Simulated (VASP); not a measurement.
Method: PBE GGA, VASP's PBE PAW potentials (set 64) (plane waves; VASP).

A VASP calculation is set up with these files.

**KPOINTS**
```
K-points
0
G
  6 6 6
```

INCAR:
```
SYSTEM = SrTe
PREC = Accurate; ENCUT = 400; LREAL = F
LASPH = T
EDIFF = 1E-6; NELM = 100; ALGO = Normal
LMAXMIX = 4
ISMEAR = 0; SIGMA = 0.5
GGA = PE
ISIF = 2
LWAVE = F; LCHARG = F
```

POSCAR:
```
SrTe
1
    0.0000000000     3.3300000000     3.3300000000
    3.3300000000     0.0000000000     3.3300000000
    3.3300000000     3.3300000000     0.0000000000
Sr Te
1 1
Direct
  0.0000000000   0.0000000000   0.0000000000
  0.5000000000   0.5000000000   0.5000000000
```

POTCAR, in this order: Sr_sv Te (PBE.64 set). Program: vasp_std.

The run wrote:

File OSZICAR:
```
       N       E                     dE             d eps       ncg     rms          rms(c)
DAV:   1     0.565593478382E+02    0.56559E+02   -0.60643E+03   384   0.934E+02
DAV:   2    -0.470108682091E+01   -0.61260E+02   -0.57879E+02   472   0.180E+02
DAV:   3    -0.817853406007E+01   -0.34774E+01   -0.34538E+01   564   0.383E+01
DAV:   4    -0.834993185547E+01   -0.17140E+00   -0.17118E+00   572   0.745E+00
DAV:   5    -0.835146147875E+01   -0.15296E-02   -0.15295E-02   508   0.848E-01    0.153E+01
DAV:   6    -0.825537466353E+01    0.96087E-01   -0.18871E-01   472   0.252E+00    0.923E+00
DAV:   7    -0.825973542363E+01   -0.43608E-02   -0.21577E-01   520   0.305E+00    0.909E-01
DAV:   8    -0.825905941162E+01    0.67601E-03   -0.26670E-02   464   0.806E-01    0.282E-01
DAV:   9    -0.825932113641E+01   -0.26172E-03   -0.91469E-04   500   0.245E-01    0.882E-02
DAV:  10    -0.825951140910E+01   -0.19027E-03   -0.15619E-04   460   0.870E-02    0.206E-02
DAV:  11    -0.825953647866E+01   -0.25070E-04   -0.29275E-05   496   0.370E-02    0.265E-02
DAV:  12    -0.825953694335E+01   -0.46470E-06   -0.19285E-06   512   0.789E-03
   1 F= -.82595369E+01 E0= -.82592203E+01  d E =-.633329E-03
```

File OUTCAR:
```
------------------------ aborting loop because EDIFF is reached ----------------------------------------
  FORCE on cell =-STRESS in cart. coord.  units (eV):
  Direction    XX          YY          ZZ          XY          YZ          ZX
  --------------------------------------------------------------------------------------
  Total        0.4517385      0.4517385      0.4517385     -0.0000000      0.0000000      0.0000000
  in kB        9.8002005      9.8002005      9.8002005     -0.0000000      0.0000000      0.0000000
  external PRESSURE =       9.8002005 kB  Pullay stress =       0.0000000 kB
  volume of cell :       73.85
      direct lattice vectors                 reciprocal lattice vectors
     0.000000000  3.330000000  3.330000000    -0.150150150  0.150150150  0.150150150
     3.330000000  0.000000000  3.330000000     0.150150150 -0.150150150  0.150150150
     3.330000000  3.330000000  0.000000000     0.150150150  0.150150150 -0.150150150
 POSITION                                       TOTAL-FORCE (eV/Angst)
 -----------------------------------------------------------------------------------
      0.00000      0.00000      0.00000         0.000000     -0.000000     -0.000000
      3.33000      3.33000      3.33000        -0.000000      0.000000      0.000000
 -----------------------------------------------------------------------------------
    total drift:                                0.000000     -0.000000     -0.000000
  FREE ENERGIE OF THE ION-ELECTRON SYSTEM (eV)
  ---------------------------------------------------
  free  energy   TOTEN  =        -8.2595369434 eV

  energy  without entropy=       -8.2589036145  energy(sigma->0) =       -8.25922028
```
(Selected blocks of OUTCAR.)

OUTCAR:
```
 val. band max:        2.8551047135   @ k =   0.0000   0.0000   0.0000

 cond. band min:       4.5483015999   @ k =   0.5000   0.5000   0.0000


 Fermi energy:         3.7159202158

 k-point     1 :       0.0000    0.0000    0.0000
  band No.  band energies     occupation
      1     -31.8256      2.00000
      2     -13.8163      2.00000
      3     -13.8163      2.00000
      4     -13.8163      2.00000
      5      -7.1253      2.00000
      6       2.8551      1.98510
      7       2.8551      1.98510
      8       2.8551      1.98510
      9       5.7071      0.00000
     10       6.1247      0.00000
     11       6.1247      0.00000
     12       6.1247      0.00000

 k-point     2 :       0.1667    0.0000    0.0000
  band No.  band energies     occupation
      1     -31.8245      2.00000
      2     -13.8491      2.00000
      3     -13.8177      2.00000
      4     -13.8177      2.00000
      5      -6.9777      2.00000
      6       1.8196      2.00000
      7       2.4893      1.99948
      8       2.4893      1.99948
      9       6.0039      0.00000
     10       6.4791      0.00000
     11       6.4791      0.00000
     12       7.0878      0.00000

 k-point     3 :       0.3333    0.0000    0.0000
  band No.  band energies     occupation
      1     -31.8223      2.00000
      2     -13.9128      2.00000
      3     -13.8206      2.00000
      4     -13.8206      2.00000
      5      -6.6591      2.00000
      6       0.5297      2.00000
      7       1.9559      2.00000
      8       1.9559      2.00000
      9       6.2676      0.00000
     10       7.3541      0.00000
     11       7.3541      0.00000
     12       8.5191      0.00000

 k-point     4 :       0.5000    0.0000    0.0000
  band No.  band energies     occupation
      1     -31.8212      2.00000
      2     -13.9438      2.00000
      3     -13.8220      2.00000
      4     -13.8220      2.00000
      5      -6.4846      2.00000
      6       0.0126      2.00000
...
```

Unless said otherwise, spin-orbit coupling is left out, though it shifts the bands of the heavy elements here.

The compound is SrTe in the rock salt structure. The cell was not relaxed at this level. The run is one of a series of settings (SIGMA = 0.5 against the base run), some of them coarse on purpose.
